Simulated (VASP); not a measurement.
# TaO2 (P-3m1) in VASP: notebook, part 2 of 3

VASP 6.6.1.

### Step 3. Single point, r2SCAN, collinear spin

This run uses another cell than the first one, of 11.05 Å³/atom.

POSCAR reads:

```
TaO2
1.0
    2.8886000000      0.0000000000      0.0000000000
   -1.4443000000      2.5016009814      0.0000000000
    0.0000000000      0.0000000000      4.5895292029
Ta O
1 2
Direct
    0.0000000000      0.0000000000      0.0000000000
    0.3333333333      0.6666666667      0.2483402003
    0.6666666667      0.3333333333      0.7516597997
```

INCAR.step1 reads:

```
  PREC = Accurate
  ENCUT = 660
  ISMEAR = 0
  SIGMA = 0.1
  LREAL = F
  LASPH = T
  NELM = 200
  ISPIN = 2
  MAGMOM = 1 0 0
  LMAXMIX = 4
  NBANDS = 24
  GGA = PE
  ALGO = Normal
  EDIFF = 1E-5
  LWAVE = T
  LCHARG = F
  GGA_COMPAT = F
```

INCAR.step2 reads:

```
  PREC = Accurate
  ENCUT = 660
  EDIFF = 1E-6
  ISMEAR = 0
  SIGMA = 0.1
  LREAL = F
  LASPH = T
  NELM = 200
  ALGO = Normal
  ISIF = 2
  LWAVE = F
  LCHARG = T
  ISPIN = 2
  MAGMOM = 1 0 0
  LORBIT = 11
  LMAXMIX = 4
  METAGGA = R2SCAN
  LMIXTAU = T
  LELF = T
  LVHAR = T
  NBANDS = 24
  ISTART = 1
  GGA_COMPAT = F
```

KPOINTS reads:

```
Automatic mesh
0
Gamma
  6 6 4
```

Potentials or basis: VASP PAW PBE potentials, release 64 (Ta_sv_GW, O).

Started as:

```bash
$ cat potpaw_PBE.64/Ta_sv_GW/POTCAR potpaw_PBE.64/O/POTCAR > POTCAR
$ cp INCAR.step1 INCAR
$ mpirun -np 1 vasp_std > vasp.out
$ cp INCAR.step2 INCAR
$ mpirun -np 1 vasp_std > vasp.out
```

OUTCAR:

```text
PREC = Accurate
   ENCUT = 660
   EDIFF = 1E-6
   ISMEAR = 0
   LREAL = F
   LASPH = T
   NELM = 200
   ISIF = 2
   ISPIN = 2
   LORBIT = 11
   METAGGA = R2SCAN
   ISTART = 1

 ion  position               nearest neighbor table
   1  0.000  0.000  0.000-   2 2.02   3 2.02   3 2.02   2 2.02   3 2.02   2 2.02
   2  0.333  0.667  0.248-   1 2.02   1 2.02   1 2.02
   3  0.667  0.333  0.752-   1 2.02   1 2.02   1 2.02

  LATTYP: Found a hexagonal cell.
 ALAT       =     2.8886000000
 C/A-ratio  =     1.5888420698

  Lattice vectors:

 A1 = (   2.8886000000,   0.0000000000,   0.0000000000)
 A2 = (  -1.4443000000,   2.5016009814,   0.0000000000)
 A3 = (   0.0000000000,   0.0000000000,   4.5895292029)

Analysis of symmetry for initial positions (statically):
=====================================================================
 Subroutine PRICEL returns:
 Original cell was already a primitive cell.

 Routine SETGRP: Setting up the symmetry group for a
 hexagonal supercell.

 Subroutine GETGRP returns: Found 12 space group operations
 (whereof 12 operations were pure point group operations)
 out of a pool of 24 trial point group operations.

The static configuration has the point symmetry D_3d.

Analysis of symmetry for dynamics (positions and initial velocities):
=====================================================================
 Subroutine PRICEL returns:
 Original cell was already a primitive cell.

 Routine SETGRP: Setting up the symmetry group for a
 hexagonal supercell.

 Subroutine GETGRP returns: Found 12 space group operations
 (whereof 12 operations were pure point group operations)
 out of a pool of 24 trial point group operations.

The dynamic configuration has the point symmetry D_3d.

Analysis of structural, dynamic, and magnetic symmetry:
=====================================================================
 Subroutine PRICEL returns:
 Original cell was already a primitive cell.

 Routine SETGRP: Setting up the symmetry group for a
 hexagonal supercell.

 Subroutine GETGRP returns: Found 12 space group operations
 (whereof 12 operations were pure point group operations)
 out of a pool of 24 trial point group operations.

The overall configuration has the point symmetry D_3d.

 Subroutine INISYM returns: Found 12 space group operations
 (whereof 12 operations are pure point group operations),
 and found     1 'primitive' translations

----------------------------------------------------------------------------------------

                                     Primitive cell

  volume of cell :      33.1645

  direct lattice vectors                    reciprocal lattice vectors
     2.888600000  0.000000000  0.000000000     0.346188465  0.199872003  0.000000000
    -1.444300000  2.501600981  0.000000000     0.000000000  0.399744007  0.000000000
     0.000000000  0.000000000  4.589529203     0.000000000  0.000000000  0.217887272

  length of vectors
     2.888600000  2.888600000  4.589529203     0.399744007  0.399744007  0.217887272

  position of ions in fractional coordinates (direct lattice)
     0.000000000  0.000000000  0.000000000
     0.333333333  0.666666667  0.248340200
[... 73 lines left out ...]
   LNONCOLLINEAR =      F non collinear calculations
   LSORBIT =      F    spin-orbit coupling
   LASPH  =      T    aspherical Exc in radial PAW
   ENCUT  =  660.0 eV  48.51 Ry    6.96 a.u.   6.05  6.05  9.61*2*pi/ulx,y,z
   NELM   =    200;   NELMIN=  2; NELMDL=  0     # of ELM steps
   EDIFF  = 0.1E-05   stopping-criterion for ELM
   LREAL  =      F    real-space projection
   EDIFFG = 0.1E-04   stopping-criterion for IOM
   NSW    =      0    number of steps for IOM
   IBRION =     -1    ionic relax: 0-MD 1-quasi-New 2-CG
   NFREE  =      0    steps in history (QN), initial steepest desc. (CG)
   ISIF   =      2    stress and relaxation
   ISYM   =      2    0-nonsym 1-usesym 2-fastsym
   POTIM  = 0.5000    time-step for ionic-motion
   TEBEG  =    0.0;   TEEND  =   0.0 temperature during run
   PSTRESS=    0.0 pullay stress
   NELECT =      25.0000    total number of electrons
   NUPDOWN=      -1.0000    fix difference up-down
   EMIN   =  10.00;   EMAX   =-10.00  energy-range for DOS
   EFERMI =   0.00;   METHOD = LEGACY
   ISMEAR =     0;   SIGMA  =   0.10  broadening in eV -4-tet -1-fermi 0-gaus
   EFERMI_NEDOS =   21; number of points for ismear=-14 and -15
   IALGO  =     38    algorithm
   IMIX   =      4    mixing-type and parameters
     AMIX     =   0.40;   BMIX     =  1.00
     AMIX_MAG =   1.60;   BMIX_MAG =  1.00
  volume/ion in A,a.u.               =      11.05        74.60
  Fermi-wavevector in a.u.,A,eV,Ry     =   1.489922  2.815545 30.203147  2.219869
  Thomas-Fermi vector in A             =   2.602770
   LORBIT       =     11    0 simple, 1 ext, 2 COOP (PROOUT), +10 PAW based schemes
   METAGGA = R2SCAN    functional components
   LHFCALC =     F    Hartree Fock is set to
   AEXX    =    0.0000 exact exchange contribution
   IVDW    =     0    specifies the selected vdW correction
   LEPSILON=     F    determine dielectric tensor
   LRPA    =     F    only Hartree local field effects (RPA)
 spin polarized calculation
 Gauss-broadening in eV      SIGMA  =   0.10
  energy-cutoff  :      660.00
  volume of cell :       33.16
 maximum number of plane-waves:      1302
   NGX = 13   NGY = 13   NGZ = 19

 number of electron      24.9999994 magnetization       0.4969772

 Free energy of the ion-electron system (eV)
  ---------------------------------------------------
  ext. energy  EPLUGINS =         0.00000000
  ---------------------------------------------------
  free energy    TOTEN  =       -70.15283449 eV

  energy without entropy =      -70.15025790  energy(sigma->0) =      -70.15154619

 E-fermi :   8.5528     XC(G=0): -12.6646

 val. band max:        8.4469504877   @ k =   0.1667  -0.0000   0.0000
 cond. band min:       8.6183415213   @ k =   0.1667   0.1667   0.5000
 fundamental gap:      0.1713910336
 Fermi energy:         8.5528333959

 spin component 1

 k-point     1 :       0.0000    0.0000    0.0000
  band No.  band energies     occupation
      1     -63.2871      1.00000
      2     -29.3097      1.00000
      3     -28.7110      1.00000
      4     -28.7110      1.00000
      5     -14.6275      1.00000
      6     -12.1866      1.00000
[... 637 lines left out ...]
     23      23.0228      0.00000
     24      31.6365      0.00000
 Fermi energy:         8.5528333959

 spin component 2

 k-point     1 :       0.0000    0.0000    0.0000
  band No.  band energies     occupation
      1     -63.1219      1.00000
      2     -29.0434      1.00000
      3     -28.4533      1.00000
      4     -28.4533      1.00000
      5     -14.5182      1.00000
      6     -12.0821      1.00000
[... 637 lines left out ...]
     23      23.3700      0.00000
     24      31.8511      0.00000

------------------------ aborting loop because EDIFF is reached ----------------------------------------

  FORCE on cell =-STRESS in cart. coord.  units (eV):
  Direction    XX          YY          ZZ          XY          YZ          ZX
  --------------------------------------------------------------------------------------
  -------------------------------------------------------------------------------------
  Total        7.2093288      7.2093288      2.5450294      0.0000000      0.0000000     -0.0000000
  in kB      348.2826433    348.2826433    122.9503593      0.0000000      0.0000000     -0.0000000
  external PRESSURE =     273.1718819 kB  Pullay stress =       0.0000000 kB

 VOLUME and BASIS-vectors are now :
 -----------------------------------------------------------------------------
  energy-cutoff  :      660.00
  volume of cell :       33.16
      direct lattice vectors                 reciprocal lattice vectors
     2.888600000  0.000000000  0.000000000     0.346188465  0.199872003  0.000000000
    -1.444300000  2.501600981  0.000000000     0.000000000  0.399744007  0.000000000
     0.000000000  0.000000000  4.589529203     0.000000000  0.000000000  0.217887272

 POSITION                                       TOTAL-FORCE (eV/Angst)
 -----------------------------------------------------------------------------------
      0.00000      0.00000      0.00000         0.000000      0.000000      0.000000
     -0.00000      1.66773      1.13976        -0.000000     -0.000000      0.650755
      1.44430      0.83387      3.44976        -0.000000      0.000000     -0.650755
 -----------------------------------------------------------------------------------
    total drift:                                0.000000     -0.000000     -0.000000

  FREE ENERGIE OF THE ION-ELECTRON SYSTEM (eV)
  ---------------------------------------------------
  free  energy   TOTEN  =       -70.1528344904 eV

  energy  without entropy=      -70.1502578953  energy(sigma->0) =      -70.15154619

 total charge

# of ion       s       p       d       f       tot
--------------------------------------------------
    1        2.752   6.101   2.314   0.227  11.394
    2        1.582   3.531   0.000   0.000   5.113
    3        1.582   3.531   0.000   0.000   5.113
--------------------------------------------------
tot          5.917  13.163   2.314   0.227  21.621

 magnetization (x)

# of ion       s       p       d       f       tot
--------------------------------------------------
    1        0.022  -0.001   0.304   0.007   0.333
    2        0.001   0.045   0.000   0.000   0.046
    3        0.001   0.045   0.000   0.000   0.046
--------------------------------------------------
tot          0.025   0.089   0.304   0.007   0.425
```

Wall time 99 s (1 thread of Intel Xeon Platinum 8488C (Sapphire Rapids), shared host); peak memory 0.22 GiB.

What came out:

| Quantity | Value |
| --- | --- |
| Free energy | -70.1528 eV |
| Pressure | 27.3 GPa |
| Largest force | 0.651 eV/Å |
| Net moment | 0.50 μB per cell |
| Site moments | Ta +0.33; O +0.05 μB |
| Valence electrons inside the program's atomic spheres | Ta 11.39; O 5.11 |

Forces on the atoms (eV/Å):
```
Ta   0.000  0.000  0.000
O    0.000  0.000  0.651
O    0.000  0.000 -0.651
```

Stress tensor (GPa, compression positive):
```
34.83  0.00  0.00
 0.00 34.83  0.00
 0.00  0.00 12.30
```

Caveat: the k points lie up to 0.42 Å⁻¹ apart; the PAW data sets were made with another functional, which shifts forces and pressure a little; spin-orbit coupling is left out, which moves the levels of the heavy elements.

### Step 4. Single point, r2SCAN, collinear spin

This run uses another cell than the first one, of 13.14 Å³/atom.

POSCAR reads:

```
TaO2
1.0
    3.0581142731      0.0000000000      0.0000000000
   -1.5290571365      2.6484046482      0.0000000000
    0.0000000000      0.0000000000      4.8659074844
Ta O
1 2
Direct
    0.0000000000      0.0000000000      0.0000000000
    0.3333333333      0.6666666667      0.2215345398
    0.6666666667      0.3333333333      0.7784654602
```

INCAR.step1 reads:

```
SYSTEM = TaO2
ALGO = Normal ; EDIFF = 1E-4
ENCUT = 520 ; GGA = PE
ISMEAR = 0 ; ISPIN = 2
LASPH = .True. ; LCHARG = .False.
LMAXMIX = 4 ; LREAL = .False.
LWAVE = .True. ; MAGMOM = 0.22 0.03 0.03
NBANDS = 22 ; NELM = 150
NUPDOWN = 0.5 ; PREC = Accurate
SIGMA = 0.1
```

INCAR.step2 reads:

```
SYSTEM = TaO2
ALGO = Normal ; EDIFF = 1E-7
ENCUT = 520 ; ISIF = 2
ISMEAR = 0 ; ISPIN = 2
ISTART = 1 ; LASPH = .True.
LCHARG = .False. ; LMAXMIX = 4
LMIXTAU = .True. ; LORBIT = 11
LREAL = .False. ; LWAVE = .False.
MAGMOM = 0.22 0.03 0.03 ; METAGGA = R2SCAN
NBANDS = 22 ; NELM = 150
NUPDOWN = 0.5 ; PREC = Accurate
SIGMA = 0.1
```

KPOINTS reads:

```
k-points
0
Gamma
  18 18 10
  0 0 0
```

Potentials or basis: VASP PAW PBE potentials, release 64 (Ta_pv, O).

Started as:

```bash
$ cat potpaw_PBE.64/Ta_pv/POTCAR potpaw_PBE.64/O/POTCAR > POTCAR
$ cp INCAR.step1 INCAR
$ mpirun -np 1 vasp_std > vasp.out
$ cp INCAR.step2 INCAR
$ mpirun -np 1 vasp_std > vasp.out
```

It took 27 min on 1 thread of Oxide Virtual Turin-like, shared host; peak memory 0.47 GiB.

It converged, with:

* Free energy: -67.9267 eV
* Pressure: 1.1 GPa
* Largest force: 0.157 eV/Å
* Net moment: 0.50 μB per cell
* Site moments: Ta +0.36; O +0.02 μB
* Valence electrons inside the program's atomic spheres: Ta 8.83; O 5.08

Forces on the atoms (eV/Å):
```
Ta   0.000  0.000  0.000
O    0.000  0.000  0.157
O    0.000  0.000 -0.157
```

Stress tensor (GPa, compression positive):
```
0.97 0.00 0.00
0.00 0.97 0.00
0.00 0.00 1.22
```

Caveat: the PAW data sets were made with another functional, which shifts forces and pressure a little; spin-orbit coupling is left out, which moves the levels of the heavy elements; the total moment is fixed, so each spin has its own Fermi level.

### Step 5. Single point, r2SCAN, collinear spin

This run uses another cell than the first one, of 13.14 Å³/atom.

POSCAR is that of step 4.

INCAR.step1 reads:

```
PREC     = Accurate       # precision mode
ENCUT    = 520            # plane-wave cutoff, eV
ISMEAR   = 0              # smearing method
SIGMA    = 0.1            # smearing width, eV
LREAL    = F              # projectors in reciprocal space
LASPH    = T              # aspherical terms in the spheres
NELM     = 150            # most SCF steps
ISPIN    = 2              # spin polarisation
MAGMOM   = 0.43 0.07 0.07 # initial moments
NUPDOWN  = 1.0            # fixed moment
LMAXMIX  = 4              # l up to which the mixer works
NBANDS   = 22             # bands
GGA      = PE             # functional
ALGO     = Normal         # electronic algorithm
EDIFF    = 1E-4           # SCF threshold, eV
LWAVE    = T              # write WAVECAR
LCHARG   = F              # write CHGCAR
```

INCAR.step2 reads:

```
PREC     = Accurate       # precision mode
ENCUT    = 520            # plane-wave cutoff, eV
EDIFF    = 1E-6           # SCF threshold, eV
ISMEAR   = 0              # smearing method
SIGMA    = 0.1            # smearing width, eV
LREAL    = F              # projectors in reciprocal space
LASPH    = T              # aspherical terms in the spheres
NELM     = 150            # most SCF steps
ALGO     = Normal         # electronic algorithm
ISIF     = 2              # what is computed and relaxed
LWAVE    = F              # write WAVECAR
LCHARG   = T              # write CHGCAR
ISPIN    = 2              # spin polarisation
MAGMOM   = 0.43 0.07 0.07 # initial moments
LORBIT   = 11             # projections on sites
NUPDOWN  = 1.0            # fixed moment
LMAXMIX  = 4              # l up to which the mixer works
METAGGA  = R2SCAN         # meta-GGA
LMIXTAU  = T            
LELF     = T              # ELF
LVHAR    = T            
NBANDS   = 22             # bands
ISTART   = 1
```

KPOINTS reads:

```
regular mesh
0
Gamma
  18 18 10
```

Started as:

```bash
$ cat potpaw_PBE.64/Ta_pv/POTCAR potpaw_PBE.64/O/POTCAR > POTCAR
$ cp INCAR.step1 INCAR
$ mpirun -np 1 vasp_std > vasp.out
$ cp INCAR.step2 INCAR
$ mpirun -np 1 vasp_std > vasp.out
```

Run time: 37 min. Hardware: 1 thread of Oxide Virtual Turin-like, shared host; peak memory 0.47 GiB.

Results (log left out):

```
Free energy                                           : -67.9150 eV
Pressure                                              : 2.2 GPa
Largest force                                         : 0.154 eV/Å
Net moment                                            : 1.00 μB per cell
Site moments                                          : Ta +0.70; O +0.05 μB
Valence electrons inside the program's atomic spheres : Ta 8.84; O 5.08
```

Forces on the atoms (eV/Å):
```
Ta   0.000  0.000  0.000
O    0.000  0.000 -0.154
O    0.000  0.000  0.154
```

Stress tensor (GPa, compression positive):
```
 3.98  0.00  0.00
 0.00  3.98  0.00
 0.00  0.00 -1.47
```

Caveat: the PAW data sets were made with another functional, which shifts forces and pressure a little; spin-orbit coupling is left out, which moves the levels of the heavy elements; the total moment is fixed, so each spin has its own Fermi level.

(Continued in part 3 of 3.)
